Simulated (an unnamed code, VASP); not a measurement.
# Cross-check of HfTe2 between VASP and the unnamed code, part 2 of 2

Wanted: the spread between two codes on one cell, functional and k mesh. The cell is taken from a series of runs on this material, whose earlier steps may have relaxed, scaled, displaced or heated it; both programs get it as it stands.

VASP 6.6.1 and the unnamed code.

So far: The structure; the unnamed code: zone-centre phonons, LDA.

**3. VASP: zone-centre phonons, LDA**

Level of this step: LDA; plane waves and PAW (Hf_pv, Te) (VASP).

The same cell, functional (in two slightly different forms) and mesh now go to VASP, with its own data sets.

Lines of VASP's logs that name or quote its potential files are left out.

The input, INCAR:

```
SYSTEM = HfTe2
PREC = Accurate
ENCUT = 500
EDIFF = 1E-08
NELM = 120
ISMEAR = 0
SIGMA = 0.01
LREAL = .FALSE.
ALGO = Normal
GGA = PW92
NBANDS = 17
LASPH = .TRUE.
LORBIT = 11
LWAVE = .FALSE.
LCHARG = .FALSE.
ISIF = 2
IBRION = 8
GGA_COMPAT = .FALSE.
EFERMI = MIDGAP
NELMDL = -8
KPAR = 2
```

The input, POSCAR:

```
HfTe2
1.0
    3.8779593089      0.0000000000      0.0000000000
   -1.9389796545      3.3584112764      0.0000000000
    0.0000000000      0.0000000000     31.0000000000
Hf Te
1 2
Direct
    0.3333333333      0.6666666667      0.3225806452
    0.6666666666      0.3333333334      0.3809372497
    0.6666666666      0.3333333334      0.2642240407
```

The input, KPOINTS:

```
Automatic mesh
0
Gamma
12 12 1
0 0 0
```

Potentials, in the order of the species: Hf_pv and Te (LDA family, release 64).

Started as:

```
> mpirun -np 2 vasp_std
```

Numbers of over 12 decimals in the logs are rounded to 6 here.

The log of the run:

```text
[banner, memory and clock lines left out]
running    2 mpi-ranks, on    1 nodes
 distrk:  each k-point on    1 cores,    2 groups
 distr:  one band on    1 cores,    1 groups

 POSCAR found type information on POSCAR HfTe
 POSCAR found :  2 types and       3 ions
|                                                                             |
|               ----> ADVICE to this user running VASP <----                  |
|                                                                             |
|     You enforced a specific xc type in the INCAR file but a different       |
|     [... a line on the potential file left out ...]
|     I HOPE YOU KNOW WHAT YOU ARE DOING!                                     |
|                                                                             |

 LDA part: xc-table for (Slater(with rela. corr.)+PW92), standard interpolation
 POSCAR, INCAR and KPOINTS ok, starting setup
 FFT: planning ... GRIDC
 FFT: planning ... GRID_SOFT
 FFT: planning ... GRID
 WAVECAR not read
 entering main loop
       N       E                     dE             d eps       ncg     rms          rms(c)
DAV:   1     0.953595339756E+02    0.95360E+02   -0.83922E+03   798   0.852E+02
DAV:   2    -0.111141938042E+02   -0.10647E+03   -0.10445E+03   892   0.150E+02
DAV:   3    -0.208745762026E+02   -0.97604E+01   -0.97187E+01   962   0.444E+01
DAV:   4    -0.211201880825E+02   -0.24561E+00   -0.24535E+00  1049   0.786E+00
DAV:   5    -0.211229624630E+02   -0.27744E-02   -0.27737E-02  1018   0.893E-01
DAV:   6    -0.211230309712E+02   -0.68508E-04   -0.68505E-04  1067   0.945E-02
DAV:   7    -0.211230322681E+02   -0.12969E-05   -0.12969E-05  1039   0.149E-02
DAV:   8    -0.211230323022E+02   -0.34051E-07   -0.33929E-07  1051   0.184E-03    0.418E+01
DAV:   9    -0.202066353747E+02    0.91640E+00   -0.33015E+00   704   0.754E+00    0.303E+01
DAV:  10    -0.201910728841E+02    0.15562E-01   -0.17723E+00   796   0.640E+00    0.119E+01
DAV:  11    -0.200866553905E+02    0.10442E+00   -0.43179E-01   776   0.293E+00    0.814E-01
DAV:  12    -0.200856378027E+02    0.10176E-02   -0.36459E-02   837   0.903E-01    0.100E+00
DAV:  13    -0.200857251447E+02   -0.87342E-04   -0.59444E-03   760   0.379E-01    0.368E-01
DAV:  14    -0.200856793360E+02    0.45809E-04   -0.90382E-04   747   0.153E-01    0.251E-01
[...]
DAV:  27    -0.200864248143E+02   -0.26814E-06   -0.20730E-09   703   0.255E-04    0.413E-04
DAV:  28    -0.200864258287E+02   -0.10144E-05   -0.11485E-08   592   0.269E-04    0.522E-04
DAV:  29    -0.200864261495E+02   -0.32081E-06   -0.26977E-09   666   0.178E-04    0.387E-04
DAV:  30    -0.200864263341E+02   -0.18461E-06   -0.46069E-10   644   0.102E-04    0.423E-04
DAV:  31    -0.200864264299E+02   -0.95741E-07    0.16146E-11   619   0.718E-05    0.150E-04
DAV:  32    -0.200864264544E+02   -0.24532E-07    0.60633E-10   573   0.447E-05    0.443E-05
DAV:  33    -0.200864264701E+02   -0.15732E-07    0.64206E-10   559   0.325E-05    0.282E-05
DAV:  34    -0.200864264729E+02   -0.27449E-08    0.73586E-10   370   0.130E-05
   1 F= -.20086426E+02 E0= -.20086426E+02  d E =-.189009-115
 Linear response reoptimize wavefunctions to high precision
DAV:   1    -0.200864264744E+02   -0.15675E-08    0.76464E-10   561   0.936E-06
DAV:   2    -0.200864264745E+02   -0.55479E-10    0.74959E-10   365   0.309E-06
 Linear response DOF=           4
 Linear response progress:
  Degree of freedom:   1/  4
       N       E                     dE             d eps       ncg     rms          rms(c)
RMM:   1    -0.211944091588E+00   -0.21194E+00    0.47738E+00  2708   0.128E+01
RMM:   2    -0.220721201278E+00   -0.87771E-02   -0.39021E-02  3829   0.122E+00    0.581E-01
RMM:   3    -0.220493932137E+00    0.22727E-03   -0.23135E-03  5281   0.220E-01    0.272E-01
RMM:   4    -0.220232877945E+00    0.26105E-03   -0.21946E-04  5462   0.652E-02    0.171E-01
RMM:   5    -0.220027464005E+00    0.20541E-03   -0.34941E-05  5496   0.309E-02    0.234E-02
RMM:   6    -0.220002818929E+00    0.24645E-04   -0.54404E-06  5768   0.954E-03    0.444E-03
RMM:   7    -0.220002519751E+00    0.29918E-06   -0.23860E-06  5728   0.316E-03    0.341E-03
RMM:   8    -0.220001616637E+00    0.90311E-06    0.11736E-06  5902   0.120E-03    0.164E-03
 first order change of Fermi-energy  -0.11596E+01
 force on displaced ion       1 direction 1 :  -6.521  -0.001   0.000
 Linear response progress:
  Degree of freedom:   2/  4
       N       E                     dE             d eps       ncg     rms          rms(c)
RMM:   1    -0.254133180381E+00   -0.25413E+00    0.54560E+00   750   0.132E+01
RMM:   2    -0.263991207542E+00   -0.98580E-02   -0.44700E-02   977   0.125E+00    0.593E-01
RMM:   3    -0.263047219317E+00    0.94399E-03   -0.36251E-03  1308   0.262E-01    0.211E-01
RMM:   4    -0.262675812700E+00    0.37141E-03   -0.44936E-04  1385   0.874E-02    0.169E-01
RMM:   5    -0.262447797957E+00    0.22801E-03   -0.13838E-07  1395   0.442E-02    0.904E-02
RMM:   6    -0.262348621912E+00    0.99176E-04   -0.52477E-05  1284   0.299E-02    0.863E-03
RMM:   7    -0.262354382554E+00   -0.57606E-05    0.55619E-06  1413   0.979E-03    0.854E-03
RMM:   8    -0.262360014558E+00   -0.56320E-05    0.38530E-05  1443   0.445E-03    0.700E-03
RMM:   9    -0.262366971120E+00   -0.69566E-05    0.19088E-05  1377   0.321E-03    0.170E-03
RMM:  10    -0.262365452506E+00    0.15186E-05    0.12951E-05  1355   0.190E-03    0.167E-03
RMM:  11    -0.262365489824E+00   -0.37318E-07    0.10453E-05  1418   0.973E-04    0.274E-04
RMM:  12    -0.262364442536E+00    0.10473E-05    0.46998E-06  1211   0.839E-04    0.115E-03
RMM:  13    -0.262364730693E+00   -0.28816E-06    0.23620E-06  1385   0.394E-04    0.768E-04
RMM:  14    -0.262364605431E+00    0.12526E-06    0.10124E-06  1338   0.257E-04    0.190E-04
RMM:  15    -0.262364508555E+00    0.96876E-07   -0.27043E-08  1342   0.206E-04    0.304E-04
RMM:  16    -0.262364404099E+00    0.10446E-06   -0.14623E-07  1463   0.102E-04    0.429E-05
RMM:  17    -0.262364357174E+00    0.46926E-07    0.11765E-07  1365   0.681E-05    0.553E-06
RMM:  18    -0.262364304733E+00    0.52441E-07   -0.12080E-07  1356   0.597E-05    0.540E-05
RMM:  19    -0.262364308504E+00   -0.37710E-08    0.31554E-09  1385   0.291E-05    0.115E-05
 first order change of Fermi-energy   0.16861E-03
 force on displaced ion       1 direction 3 :   0.000  -0.000 -11.780
 Linear response progress:
  Degree of freedom:   3/  4
       N       E                     dE             d eps       ncg     rms          rms(c)
RMM:   1    -0.437056280315E-01   -0.43706E-01    0.43254E-02  6167   0.102E+00
RMM:   2    -0.445579498348E-01   -0.85232E-03   -0.20843E-03  4634   0.240E-01    0.262E-01
RMM:   3    -0.446476227799E-01   -0.89673E-04   -0.26395E-04  4370   0.863E-02    0.161E-01
RMM:   4    -0.448579399092E-01   -0.21032E-03   -0.10153E-04  4225   0.520E-02    0.825E-03
RMM:   5    -0.448447341768E-01    0.13206E-04   -0.52130E-06  4698   0.132E-02    0.479E-03
RMM:   6    -0.448327394610E-01    0.11995E-04   -0.79646E-07  4584   0.482E-03    0.283E-03
RMM:   7    -0.448305918980E-01    0.21476E-05   -0.79933E-08  4858   0.139E-03    0.133E-03
RMM:   8    -0.448301474981E-01    0.44440E-06   -0.12313E-08  5052   0.425E-04    0.429E-04
RMM:   9    -0.448304054025E-01   -0.25790E-06   -0.14851E-08  4870   0.148E-04    0.115E-04
RMM:  10    -0.448304427342E-01   -0.37332E-07    0.82794E-10  5000   0.432E-05    0.266E-05
RMM:  11    -0.448304159663E-01    0.26768E-07    0.21164E-09  4771   0.138E-05    0.208E-05
RMM:  12    -0.448303926197E-01    0.23347E-07   -0.20127E-09  4431   0.890E-06    0.433E-06
RMM:  13    -0.448303952880E-01   -0.26683E-08    0.88568E-10  4841   0.344E-06    0.234E-06
 first order change of Fermi-energy   0.57973E+00
 force on displaced ion       2 direction 1 :  -2.287   0.001   0.002
 Linear response progress:
  Degree of freedom:   4/  4
       N       E                     dE             d eps       ncg     rms          rms(c)
RMM:   1    -0.801060922332E-01   -0.80106E-01    0.61900E-02  1542   0.107E+00
RMM:   2    -0.800216074012E-01    0.84485E-04   -0.24926E-03  1226   0.256E-01    0.420E-01
RMM:   3    -0.798031688335E-01    0.21844E-03   -0.51629E-04  1103   0.106E-01    0.236E-01
RMM:   4    -0.797513132827E-01    0.51856E-04   -0.13382E-04  1055   0.524E-02    0.731E-02
RMM:   5    -0.797411679476E-01    0.10145E-04   -0.27444E-05  1113   0.238E-02    0.155E-02
RMM:   6    -0.797329094463E-01    0.82585E-05   -0.16090E-06  1140   0.724E-03    0.802E-03
RMM:   7    -0.797297630825E-01    0.31464E-05   -0.35208E-07  1158   0.340E-03    0.254E-03
RMM:   8    -0.797311587747E-01   -0.13957E-05   -0.69829E-08  1122   0.119E-03    0.196E-03
RMM:   9    -0.797330243820E-01   -0.18656E-05   -0.42819E-08  1179   0.849E-04    0.472E-04
RMM:  10    -0.797335339078E-01   -0.50953E-06   -0.15534E-08  1139   0.376E-04    0.219E-04
RMM:  11    -0.797343418194E-01   -0.80791E-06   -0.23651E-08  1130   0.354E-04    0.112E-04
RMM:  12    -0.797348868858E-01   -0.54507E-06   -0.14144E-08  1159   0.255E-04    0.101E-04
RMM:  13    -0.797355133390E-01   -0.62645E-06   -0.23785E-08  1198   0.306E-04    0.906E-05
RMM:  14    -0.797356533450E-01   -0.14001E-06   -0.11622E-08  1226   0.164E-04    0.168E-04
RMM:  15    -0.797356716038E-01   -0.18259E-07   -0.37179E-10  1216   0.248E-05    0.896E-05
RMM:  16    -0.797356852460E-01   -0.13642E-07   -0.17669E-09  1144   0.199E-05    0.858E-05
RMM:  17    -0.797357067039E-01   -0.21458E-07   -0.40029E-09  1243   0.584E-05    0.230E-05
RMM:  18    -0.797357106180E-01   -0.39141E-08   -0.51737E-09  1143   0.150E-05    0.129E-05
 first order change of Fermi-energy   0.98155E+00
 force on displaced ion       2 direction 3 :  -0.000   0.000  -8.906
 Linear response finished
```

OUTCAR, selected parts (step 3):

```text
ion  position               nearest neighbor table
   1  0.333  0.667  0.323-   2 2.88   3 2.88   2 2.88   3 2.88   2 2.88   3 2.88
   2  0.667  0.333  0.381-   1 2.88   1 2.88   1 2.88   3 3.62
   3  0.667  0.333  0.264-   1 2.88   1 2.88   1 2.88   2 3.62

  LATTYP: Found a hexagonal cell.
 ALAT       =     3.8779593089
 C/A-ratio  =     7.9938951213

 Subroutine GETGRP returns: Found 12 space group operations
 (whereof  6 operations were pure point group operations)

The static configuration has the point symmetry C_3v.
 The point group associated with its full space group is D_3h.

 Found     19 irreducible k-points:

   k-points           NKPTS =     19   k-points in BZ     NKDIM =     19   number of bands    NBANDS=     17

   dimension x,y,z NGX =    28 NGY =   28 NGZ =  240
   dimension x,y,z NGXF=    56 NGYF=   56 NGZF=  480

   ENCUT  =  500.0 eV  36.75 Ry    6.06 a.u.   7.07  7.07 56.52*2*pi/ulx,y,z

   NELECT =      22.0000    total number of electrons

 k-points in reciprocal lattice and weights: Automatic mesh
   0.00000000  0.00000000  0.00000000       0.007
   0.08333333 -0.00000000  0.00000000       0.042
   0.16666667 -0.00000000  0.00000000       0.042
   0.25000000 -0.00000000  0.00000000       0.042
   0.33333333 -0.00000000  0.00000000       0.042
   0.41666667  0.00000000  0.00000000       0.042
   0.50000000 -0.00000000  0.00000000       0.021
   0.08333333  0.08333333  0.00000000       0.042
   0.16666667  0.08333333  0.00000000       0.083
[...]
0.33333333  0.25000000  0.00000000       0.083
   0.33333333  0.33333333  0.00000000       0.014

 average (electrostatic) potential at core
       1 -46.2630       2 -97.4807       3 -97.4807

  Total       -1.3494120     -1.3494120      0.0393300      0.0000000      0.0000000      0.0000000
  in kB       -5.3549610     -5.3549610      0.1560757      0.0000000      0.0000000      0.0000000
  external PRESSURE =      -3.5179488 kB  Pullay stress =       0.0000000 kB

  energy-cutoff  :      500.00
  volume of cell :      403.74
      direct lattice vectors                 reciprocal lattice vectors
     3.877959309  0.000000000  0.000000000     0.257867585  0.148879919  0.000000000
    -1.938979654  3.358411276  0.000000000     0.000000000  0.297759839  0.000000000
     0.000000000  0.000000000 31.000000000     0.000000000  0.000000000  0.032258065

 POSITION                                       TOTAL-FORCE (eV/Angst)
 -----------------------------------------------------------------------------------
     -0.00000      2.23894     10.00000         0.000000      0.000000     -0.000000
      1.93898      1.11947     11.80905        -0.000000     -0.000000      0.012581
      1.93898      1.11947      8.19095        -0.000000     -0.000000     -0.012581
 -----------------------------------------------------------------------------------
    total drift:                                0.000001     -0.000000     -0.000014

 Eigenvectors and eigenvalues of the dynamical matrix
 ----------------------------------------------------

   1 f  =    5.234938 THz    32.892085 2PiTHz  174.618732 cm-1    21.649954 meV
             X         Y         Z           dx          dy          dz
     -0.000000  2.238941 10.000000    -0.000000    0.000000   -0.767206
      1.938980  1.119470 11.809055     0.000000   -0.000000    0.453539
      1.938980  1.119470  8.190945     0.000000   -0.000000    0.453539

   2 f  =    4.779412 THz    30.029930 2PiTHz  159.424019 cm-1    19.766050 meV
             X         Y         Z           dx          dy          dz
     -0.000000  2.238941 10.000000    -0.000000    0.000000   -0.000000
      1.938980  1.119470 11.809055     0.000000   -0.000000    0.707107
      1.938980  1.119470  8.190945     0.000000    0.000000   -0.707107

   3 f  =    3.894315 THz    24.468702 2PiTHz  129.900364 cm-1    16.105585 meV
             X         Y         Z           dx          dy          dz
     -0.000000  2.238941 10.000000     0.292731   -0.709271    0.000000
      1.938980  1.119470 11.809055    -0.172995    0.419159    0.000000
      1.938980  1.119470  8.190945    -0.172995    0.419159    0.000000

   4 f  =    3.894315 THz    24.468702 2PiTHz  129.900364 cm-1    16.105585 meV
             X         Y         Z           dx          dy          dz
     -0.000000  2.238941 10.000000    -0.709271   -0.292731    0.000000
      1.938980  1.119470 11.809055     0.419159    0.172995   -0.000000
      1.938980  1.119470  8.190945     0.419159    0.172995    0.000000

   5 f  =    1.588348 THz     9.979885 2PiTHz   52.981587 cm-1     6.568877 meV
             X         Y         Z           dx          dy          dz
     -0.000000  2.238941 10.000000     0.000000   -0.000000   -0.000000
      1.938980  1.119470 11.809055    -0.269777    0.653621   -0.000000
      1.938980  1.119470  8.190945     0.269777   -0.653621   -0.000000

   6 f  =    1.588348 THz     9.979885 2PiTHz   52.981587 cm-1     6.568877 meV
             X         Y         Z           dx          dy          dz
     -0.000000  2.238941 10.000000    -0.000000   -0.000000    0.000000
      1.938980  1.119470 11.809055    -0.653621   -0.269777    0.000000
      1.938980  1.119470  8.190945     0.653621    0.269777    0.000000

   7 f/i=    0.000886 THz     0.005564 2PiTHz    0.029538 cm-1     0.003662 meV
             X         Y         Z           dx          dy          dz
     -0.000000  2.238941 10.000000     0.000000    0.000000    0.641401
      1.938980  1.119470 11.809055     0.000000    0.000000    0.542497
      1.938980  1.119470  8.190945     0.000000    0.000000    0.542497

   8 f/i=    0.001260 THz     0.007916 2PiTHz    0.042027 cm-1     0.005211 meV
             X         Y         Z           dx          dy          dz
     -0.000000  2.238941 10.000000    -0.548259    0.332648    0.000000
      1.938980  1.119470 11.809055    -0.463863    0.281442    0.000000
      1.938980  1.119470  8.190945    -0.463863    0.281442    0.000000

   9 f/i=    0.001260 THz     0.007916 2PiTHz    0.042027 cm-1     0.005211 meV
             X         Y         Z           dx          dy          dz
     -0.000000  2.238941 10.000000    -0.332648   -0.548259    0.000000
      1.938980  1.119470 11.809055    -0.281442   -0.463863    0.000000
      1.938980  1.119470  8.190945    -0.281442   -0.463863    0.000000

 ELASTIC MODULI CONTR FROM IONIC RELAXATION (kBar)
 Direction    XX          YY          ZZ          XY          YZ          ZX
 --------------------------------------------------------------------------------
 XX         -40.5419    -12.9139    -90.9760      0.0000      0.0000     -0.0000
 YY         -12.9139    -40.5419    -90.9760      0.0000     -0.0000     -0.0000
 ZZ         -90.9760    -90.9760   -309.6629      0.0000      0.0000     -0.0000
 XY           0.0000      0.0000      0.0000    -13.8140     -0.0000      0.0000
 YZ           0.0000     -0.0000      0.0000     -0.0000    -29.0755      0.0000
 ZX           0.0000     -0.0000     -0.0000      0.0000      0.0000    -22.3294
 --------------------------------------------------------------------------------
```

**4. Comparison**

Known differences besides the potentials themselves: fixed occupations in the unnamed code, narrow Gaussian smearing in VASP; the unnamed code cuts the interaction across the vacuum, VASP repeats the sheet without a dipole correction; the data sets hold 58 valence electrons in the unnamed code (on its PAW soft_1 files) and 22 in VASP; the cutoff is 420 eV in the unnamed code and 500 eV in VASP; VASP's log shows a relativistic correction to its local exchange, the unnamed code's none. Total energies have different zeros and are not compared.

Compared:

```tsv
quantity	unnamed code	VASP	difference
optical mode 1 to 2 (cm⁻¹)	53.9	53.0	+1.77 %
optical mode 3 to 4 (cm⁻¹)	129.9	129.9	-0.01 %
optical mode 5 (cm⁻¹)	158.8	159.4	-0.42 %
optical mode 6 (cm⁻¹)	175.5	174.6	+0.50 %
```

Modes are paired by rising frequency, not by their patterns, so a pair may set unlike modes beside each other; they are those without the splitting of longitudinal modes. Where the cell holds vacuum, a pressure given here is an average over it and none of the material.

**5. What came out**

| Quantity | Value |
| --- | --- |
| r.m.s. difference of the optical zone-centre modes, each program's sorted by frequency (zone-centre phonons, LDA) | 0.71 cm⁻¹ |
| difference in optical mode 1 to 2 (zone-centre phonons, LDA) | +1.8 % |

In words: The r.m.s. difference of the optical zone-centre modes, each program's sorted by frequency is 0.71 cm⁻¹ (zone-centre phonons, LDA). The data sets hold unlike numbers of valence electrons (58 in the unnamed code and 22 in VASP), so part of the differences may come from the potentials. Among the rows given in per cent, the largest difference of the zone-centre phonons, LDA pair is in optical mode 1 to 2, +1.8 %. Such differences can come from data sets, numerical settings and the points named under the comparisons, not from the functional's error against experiment.

[Lines on the potential files, build, host, timing and source positions are cut from VASP's logs without a mark.]

[Logs are printed without paths, hosts, clocks, repeated set-up lines and the standing remarks that a program may print on its own settings, such as how far it seeks lower states.]

[Hosts, paths, dates, database ids (printed as entryN), source tags and the programs' standing remarks are cut or masked in the printed files.]

[VASP runs that did not converge can be left out without a line of their own.]
